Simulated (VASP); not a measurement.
# LuSb (zincblende type) (F-43m) in VASP: further runs, part 2 of 2

VASP 6.6.1. Earlier steps stand in the parts before.

### 3 Single point, LDA

INCAR reads:

```
SYSTEM = LuSb
PREC     = Accurate       ! precision mode
ENCUT    = 520            ! plane-wave cutoff, eV
EDIFF    = 1E-7           ! SCF threshold, eV
ISMEAR   = -1             ! smearing method
SIGMA    = 0.1            ! smearing width, eV
LREAL    = .FALSE.        ! projectors in reciprocal space
LASPH    = .TRUE.         ! aspherical terms in the spheres
NELM     = 100            ! most SCF steps
ALGO     = Normal         ! electronic algorithm
ISIF     = 2              ! what is computed and relaxed
LWAVE    = .FALSE.        ! write WAVECAR
LCHARG   = .FALSE.        ! write CHGCAR
GGA      = CA             ! functional
NBANDS   = 22             ! bands
```

KPOINTS reads:

```
regular mesh
0
G
  12 12 12
  0 0 0
```

POSCAR reads:

```
LuSb
1.0
    0.0000000000      2.8791566645      2.8791566645
    2.8791566645      0.0000000000      2.8791566645
    2.8791566645      2.8791566645      0.0000000000
Lu Sb
1 1
Direct
    0.0000000000      0.0000000000      0.0000000000
    0.2500000000      0.2500000000      0.2500000000
```

Potentials or basis: VASP PAW PBE potentials, release 64 (Lu, Sb).

The run is started by

```sh
> cat potpaw_PBE.64/Lu/POTCAR potpaw_PBE.64/Sb/POTCAR > POTCAR
> mpirun -np 1 vasp_std > vasp.out
```

OUTCAR:

```text
SYSTEM = LuSb
   PREC = Accurate
   ENCUT = 520
   EDIFF = 1E-7
   ISMEAR = -1
   LREAL = .FALSE.
   LASPH = .TRUE.
   NELM = 100
   ISIF = 2
   GGA = CA

 ion  position               nearest neighbor table
   1  0.000  0.000  0.000-   2 2.49   2 2.49   2 2.49   2 2.49
   2  0.250  0.250  0.250-   1 2.49   1 2.49   1 2.49   1 2.49

  LATTYP: Found a face centered cubic cell.
 ALAT       =     5.7583133290

  Lattice vectors:

 A1 = (   0.0000000000,   2.8791566645,   2.8791566645)
 A2 = (   2.8791566645,   0.0000000000,   2.8791566645)
 A3 = (   2.8791566645,   2.8791566645,   0.0000000000)

Analysis of symmetry for initial positions (statically):
=====================================================================
 Subroutine PRICEL returns:
 Original cell was already a primitive cell.

 Routine SETGRP: Setting up the symmetry group for a
 face centered cubic supercell.

 Subroutine GETGRP returns: Found 24 space group operations
 (whereof 24 operations were pure point group operations)
 out of a pool of 48 trial point group operations.

The static configuration has the point symmetry T_d .

Analysis of symmetry for dynamics (positions and initial velocities):
=====================================================================
 Subroutine PRICEL returns:
 Original cell was already a primitive cell.

 Routine SETGRP: Setting up the symmetry group for a
 face centered cubic supercell.

 Subroutine GETGRP returns: Found 24 space group operations
 (whereof 24 operations were pure point group operations)
 out of a pool of 48 trial point group operations.

The dynamic configuration has the point symmetry T_d .

 Subroutine INISYM returns: Found 24 space group operations
 (whereof 24 operations are pure point group operations),
 and found     1 'primitive' translations

----------------------------------------------------------------------------------------

                                     Primitive cell

  volume of cell :      47.7338

  direct lattice vectors                    reciprocal lattice vectors
     0.000000000  2.879156664  2.879156664    -0.173661964  0.173661964  0.173661964
     2.879156664  0.000000000  2.879156664     0.173661964 -0.173661964  0.173661964
     2.879156664  2.879156664  0.000000000     0.173661964  0.173661964 -0.173661964

  length of vectors
     4.071742403  4.071742403  4.071742403     0.300791344  0.300791344  0.300791344

  position of ions in fractional coordinates (direct lattice)
     0.000000000  0.000000000  0.000000000
     0.250000000  0.250000000  0.250000000

  ion indices of the primitive-cell ions
   primitive index   ion index
                 1           1
                 2           2

----------------------------------------------------------------------------------------

 KPOINTS: regular mesh

Automatic generation of k-mesh.
 Grid dimensions read from file:
 generate k-points for:   12   12   12

 Generating k-lattice:

  Cartesian coordinates                     Fractional coordinates (reciprocal lattice)
    -0.014471830  0.014471830  0.014471830     0.083333333  0.000000000  0.000000000
     0.014471830 -0.014471830  0.014471830     0.000000000  0.083333333  0.000000000
     0.014471830  0.014471830 -0.014471830     0.000000000  0.000000000  0.083333333

  Length of vectors
     0.025065945  0.025065945  0.025065945

  Shift w.r.t. Gamma in fractional coordinates (k-lattice)
     0.000000000  0.000000000  0.000000000

 Subroutine IBZKPT returns following result:
 ===========================================

 Found     72 irreducible k-points:

 Following reciprocal coordinates:
            Coordinates               Weight
  0.000000  0.000000  0.000000      1.000000
  0.083333  0.000000  0.000000      8.000000
  0.166667  0.000000  0.000000      8.000000
  0.250000  0.000000  0.000000      8.000000
  0.333333  0.000000  0.000000      8.000000
  0.416667  0.000000  0.000000      8.000000
[... 16 lines left out ...]
  0.500000  0.166667  0.000000     24.000000
 -0.416667  0.166667  0.000000     24.000000
 [... further k-points ...]
   k-points           NKPTS =     72   k-points in BZ     NKDIM =     72   number of bands    NBANDS=     22
   number of dos      NEDOS =    301   number of ions     NIONS =      2
   total plane-waves  NPLWV =  27000
   dimension x,y,z NGX =    30 NGY =   30 NGZ =   30
   dimension x,y,z NGXF=    60 NGYF=   60 NGZF=   60
   ions per type =               1   1
   NGX,Y,Z   is equivalent  to a cutoff of  12.25, 12.25, 12.25 a.u.
   NGXF,Y,Z  is equivalent  to a cutoff of  24.50, 24.50, 24.50 a.u.
 SYSTEM =  LuSb
   PREC   = accura    normal or accurate (medium, high low for compatibility)
   ISTART =      0    job   : 0-new  1-cont  2-samecut
   ICHARG =      2    charge: 1-file 2-atom 10-const
   ISPIN  =      1    spin polarized calculation?
   LNONCOLLINEAR =      F non collinear calculations
   LSORBIT =      F    spin-orbit coupling
   LASPH  =      T    aspherical Exc in radial PAW
   ENCUT  =  520.0 eV  38.22 Ry    6.18 a.u.   7.57  7.57  7.57*2*pi/ulx,y,z
   NELM   =    100;   NELMIN=  2; NELMDL= -5     # of ELM steps
   EDIFF  = 0.1E-06   stopping-criterion for ELM
   LREAL  =      F    real-space projection
   EDIFFG = 0.1E-05   stopping-criterion for IOM
   NSW    =      0    number of steps for IOM
   IBRION =     -1    ionic relax: 0-MD 1-quasi-New 2-CG
   NFREE  =      0    steps in history (QN), initial steepest desc. (CG)
   ISIF   =      2    stress and relaxation
   ISYM   =      2    0-nonsym 1-usesym 2-fastsym
   POTIM  = 0.5000    time-step for ionic-motion
   TEBEG  =    0.0;   TEEND  =   0.0 temperature during run
   PSTRESS=    0.0 pullay stress
   NELECT =      30.0000    total number of electrons
   NUPDOWN=      -1.0000    fix difference up-down
   EMIN   =  10.00;   EMAX   =-10.00  energy-range for DOS
   EFERMI =   0.00;   METHOD = LEGACY
   ISMEAR =    -1;   SIGMA  =   0.10  broadening in eV -4-tet -1-fermi 0-gaus
   EFERMI_NEDOS =   21; number of points for ismear=-14 and -15
   IALGO  =     38    algorithm
   IMIX   =      4    mixing-type and parameters
     AMIX     =   0.40;   BMIX     =  1.00
     AMIX_MAG =   1.60;   BMIX_MAG =  1.00
  volume/ion in A,a.u.               =      23.87       161.06
  Fermi-wavevector in a.u.,A,eV,Ry     =   1.402297  2.649957 26.754992  1.966436
  Thomas-Fermi vector in A             =   2.525073
   LORBIT       =      0    0 simple, 1 ext, 2 COOP (PROOUT), +10 PAW based schemes
   GGA     = CA    functional components
   LHFCALC =     F    Hartree Fock is set to
   AEXX    =    0.0000 exact exchange contribution
   IVDW    =     0    specifies the selected vdW correction
   LEPSILON=     F    determine dielectric tensor
   LRPA    =     F    only Hartree local field effects (RPA)
 non-spin polarized calculation
  energy-cutoff  :      520.00
  volume of cell :       47.73
 maximum number of plane-waves:      1304
   NGX = 15   NGY = 15   NGZ = 15

 number of electron      30.0000006 magnetization

 Free energy of the ion-electron system (eV)
  ---------------------------------------------------
  ext. energy  EPLUGINS =         0.00000000
  ---------------------------------------------------
  free energy    TOTEN  =        -8.11846658 eV

  energy without entropy =       -8.11233623  energy(sigma->0) =       -8.11540141

 E-fermi :   5.2160     XC(G=0): -11.0792

 val. band max:        5.0730240608   @ k =   0.5000   0.5000   0.0000
 cond. band min:       5.2870833355   @ k =   0.5000   0.5000   0.0000
 fundamental gap:      0.2140592747
 Fermi energy:         5.2159900259

 k-point     1 :       0.0000    0.0000    0.0000
  band No.  band energies     occupation
      1     -50.0108      2.00000
      2     -21.0330      2.00000
      3     -21.0330      2.00000
      4     -21.0330      2.00000
      5      -5.4734      2.00000
      6       0.7454      2.00000
[... 14 lines left out ...]
     21      13.0157      0.00000
     22      16.1344      0.00000

 k-point     2 :       0.0833    0.0000    0.0000
  band No.  band energies     occupation
      1     -50.0102      2.00000
      2     -21.0486      2.00000
      3     -21.0353      2.00000
      4     -21.0353      2.00000
      5      -5.3754      2.00000
      6       0.7441      2.00000
[... 14 lines left out ...]
     21      13.2730      0.00000
     22      15.4312      0.00000
[... 523 lines left out ...]
     21      12.1134      0.00000
     22      16.6545      0.00000

 k-point    24 :      -0.4167    0.1667    0.0000
  band No.  band energies     occupation
      1     -50.0014      2.00000
      2     -21.2467      2.00000
      3     -21.1008      2.00000
      4     -21.0746      2.00000
      5      -3.5574      2.00000
      6       0.7123      2.00000
[... 14 lines left out ...]
     21      12.0405      0.00000
     22      16.4098      0.00000

 [... further k-points ...]
[... 5 lines left out ...]
  --------------------------------------------------------------------------------------
  -------------------------------------------------------------------------------------
  Total       13.5778841     13.5778841     13.5778841     -0.0000000      0.0000000      0.0000000
  in kB      455.7396291    455.7396291    455.7396291     -0.0000000      0.0000000      0.0000000
  external PRESSURE =     455.7396291 kB  Pullay stress =       0.0000000 kB

 VOLUME and BASIS-vectors are now :
 -----------------------------------------------------------------------------
  energy-cutoff  :      520.00
  volume of cell :       47.73
      direct lattice vectors                 reciprocal lattice vectors
     0.000000000  2.879156664  2.879156664    -0.173661964  0.173661964  0.173661964
     2.879156664  0.000000000  2.879156664     0.173661964 -0.173661964  0.173661964
     2.879156664  2.879156664  0.000000000     0.173661964  0.173661964 -0.173661964

 POSITION                                       TOTAL-FORCE (eV/Angst)
 -----------------------------------------------------------------------------------
      0.00000      0.00000      0.00000         0.000000      0.000000      0.000000
      1.43958      1.43958      1.43958        -0.000000     -0.000000     -0.000000
 -----------------------------------------------------------------------------------
    total drift:                               -0.000001     -0.000001     -0.000001

  FREE ENERGIE OF THE ION-ELECTRON SYSTEM (eV)
  ---------------------------------------------------
  free  energy   TOTEN  =        -8.1184665847 eV

  energy  without entropy=       -8.1123362277  energy(sigma->0) =       -8.11540141
```

Run time: 54 s. Hardware: 1 thread of Intel Xeon Platinum 8488C (Sapphire Rapids), shared host; peak memory 0.22 GiB.

What came out:

| Property | Result |
| --- | --- |
| Free energy | -8.1185 eV |
| Pressure | 45.6 GPa |
| Band gap on the k mesh | 0.21 eV |

Caveat: the PAW data sets were made with another functional, which shifts forces and pressure a little; spin-orbit coupling is left out, which moves the levels of the heavy elements. A k mesh can miss the band edges.

### 4 Single point, LDA

INCAR reads:

```
  ALGO = Normal
  EDIFF = 1E-6
  ENCUT = 520
  GGA = CA
  ISIF = 2
  ISMEAR = -1
  LASPH = T
  LCHARG = T
  LELF = T
  LREAL = F
  LVHAR = T
  LWAVE = F
  NBANDS = 22
  NELM = 100
  PREC = Accurate
  SIGMA = 0.1
```

KPOINTS reads:

```
k-points
0
Gamma
  12 12 12
```

POSCAR is that of step 3.

The run is started by

```sh
> cat potpaw_PBE.64/Lu/POTCAR potpaw_PBE.64/Sb/POTCAR > POTCAR
> mpirun -np 1 vasp_std > vasp.out
```

Run time: 53 s. Hardware: 1 thread of Intel Xeon Platinum 8488C (Sapphire Rapids), shared host; peak memory 0.21 GiB.

The run converged. Its results:

```yaml
Free_energy: -8.1185 eV
Pressure: 45.5 GPa
Band_gap_on_the_k_mesh: 0.21 eV
```

Levels at points of the mesh, in eV from the valence-band top:
| k point | band 12 | band 13 | band 14 | band 15 | band 16 | band 17 | band 18 | band 19 |
| --- | --- | --- | --- | --- | --- | --- | --- | --- |
| (0.00, 0.00, 0.00) | -4.25 | -1.61 | -1.61 | -1.61 | 2.93 | 2.93 | 4.59 | 7.94 |
| (0.50, 0.00, 0.00) | -4.25 | -3.47 | -1.19 | -1.19 | 3.17 | 3.53 | 3.53 | 5.64 |
| (0.50, 0.50, 0.00) | -4.22 | -3.92 | 0.00 | 0.00 | 0.21 | 2.93 | 3.90 | 4.34 |

Caveat: the PAW data sets were made with another functional, which shifts forces and pressure a little; spin-orbit coupling is left out, which moves the levels of the heavy elements.
